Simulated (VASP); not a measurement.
```xyz
3
Lattice="1.4943 -2.5881 0.0000 1.4943 2.5881 0.0000 0.0000 0.0000 3.2639" Properties=species:S:1:pos:R:3 pbc="T T T"
Al     2.9885     0.0000     3.2639
B      1.4943     0.8627     1.6320
B      1.4943    -0.8627     1.6320
```

Level of theory: r2SCAN+rVV10, VASP's PBE PAW potentials (set 64) (plane waves; VASP). Numerical set-up: 520 eV cut-off, 13×13×11 Γ-centred mesh, tetrahedra with Blöchl corrections, potentials Al B.

**Question.** Give the energies of bands 2 to 7 at the high-symmetry points, in eV from the Fermi level.

**Answer.** 
```tsv
band	Γ	M	K	A	L	H
2	-5.76	-11.97	-10.89	-12.23	-10.41	-9.20
3	-1.83	-5.12	-10.00	-1.11	-7.61	-8.77
4	-1.83	-1.75	0.09	-1.11	-5.47	-5.79
5	-0.85	0.96	0.09	4.54	-4.40	-5.79
6	3.45	1.28	4.32	4.54	3.87	-1.49
7	3.45	3.35	4.32	6.89	5.02	9.70
```

It has no gap at this level: it comes out as a metal or semimetal.

The compound is AlB2 in the AlB2 type structure. It was relaxed first. The electron count is odd and the run is not spin-polarised, which forces a metal.
